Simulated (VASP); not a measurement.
**Al2BiSb: single point with PBE**

Crystal: Al2BiSb.

```xyz
4
Lattice="2.1991 1.2696 7.2642 -2.1991 1.2696 7.2642 0.0000 -2.5393 7.2642" Properties=species:S:1:pos:R:3 pbc="T T T"
Sb    0.0000    0.0000    0.0001
Bi    0.0000    0.0000   10.9081
Al    0.0000    0.0000   13.6557
Al    0.0000    0.0000    2.6769
```

The cell was built by a generator and needn't be a form met in nature.

The cell isn't the ideal one: epitaxial_xy strain -0.8%.

```json
{
  "Program": "VASP 6.6.1",
  "Task": "single point",
  "Functional": "PBE",
  "Potentials or basis": "VASP PAW PBE potentials, release 64 (Sb, Bi_d, Al)",
  "Cutoff": "520 eV",
  "k mesh": "8 × 8 × 8",
  "Occupations": "fermi-dirac, width 0.02 eV",
  "Spin": "no spin polarisation"
}
```

The pressure is 1.9 GPa, the largest force is 0.013 eV/Å and the band gap on the k mesh is 0.44 eV, direct.

Forces in eV/Å, atoms in the order of the input:
```
Sb   0.000  0.000  0.001
Bi   0.000  0.000  0.013
Al   0.000  0.000 -0.008
Al   0.000  0.000 -0.006
```

Stress tensor (GPa, compression positive):
```
2.21 0.00 0.00
0.00 2.21 0.00
0.00 0.00 1.42
```

Levels at points of the mesh, in eV from the valence-band top:
```tsv
k point	band 11	band 12	band 13	band 14	band 15	band 16
(0.00, 0.00, 0.00)	-0.18	0.00	0.00	0.44	0.97	2.87
(0.50, 0.00, 0.00)	-2.74	-1.96	-1.55	1.56	1.87	3.80
(0.50, 0.50, 0.00)	-2.30	-1.07	-0.99	0.70	1.04	1.32
(0.50, 0.50, 0.50)	-0.88	-0.35	-0.35	1.25	1.32	3.43
```

Run time: 3.4 min on 1 thread of Intel(R) Xeon(R) 6975P-C (Granite Rapids), with other jobs on the host, peak memory 0.59 GiB.

Caveat: spin-orbit coupling is left out, which as a rule narrows the gap of such compounds by several tenths of an eV. A k mesh can miss the band edges.
